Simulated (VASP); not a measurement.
A run of VASP 6.6.1:

Contents of INCAR:

```
PREC = Accurate
ENCUT = 520
EDIFF = 1E-7
ISMEAR = 0
SIGMA = 0.1
LREAL = False
LASPH = True
NELM = 100
ALGO = Fast
ISIF = 2
LWAVE = False
LCHARG = False
LDIPOL = True
IDIPOL = 3
DIPOL = 0.5 0.5 0.500
GGA = PE
IVDW = 12
NBANDS = 30
```

The input KPOINTS:

```
Automatic mesh
0
Gamma
  9 9 1
```

File POSCAR:

```
Nb2NF2
1.0
    3.1041200000      0.0000000000      0.0000000000
   -1.5520600000      2.6882467764      0.0000000000
    0.0000000000      0.0000000000     34.0000000000
Nb N F
2 1 2
Direct
    0.3333333333      0.6666666667      0.5368145820
    0.6666666667      0.3333333333      0.4631854180
    0.0000000000      0.0000000000      0.5000000000
    0.6666666667      0.3333333333      0.5677955978
    0.3333333333      0.6666666667      0.4322044022
```

Potentials or basis: VASP PAW PBE potentials, release 64 (Nb_sv, N, F).

Command:

```bash
$ cat potpaw_PBE.64/Nb_sv/POTCAR potpaw_PBE.64/N/POTCAR potpaw_PBE.64/F/POTCAR > POTCAR
$ mpirun -np 1 vasp_std > vasp.out
```

Hardware: 1 thread of Intel(R) Xeon(R) Platinum 8175M CPU @ 2.50GHz (Skylake/Cascade Lake), with other jobs on the host.

Question: Estimate the wall time of this run.

Answer: It took 18 min on 1 thread of Intel(R) Xeon(R) Platinum 8175M CPU @ 2.50GHz (Skylake/Cascade Lake), on a shared host, peak memory 0.44 GiB. Counts: scf iterations 56, k points 12.
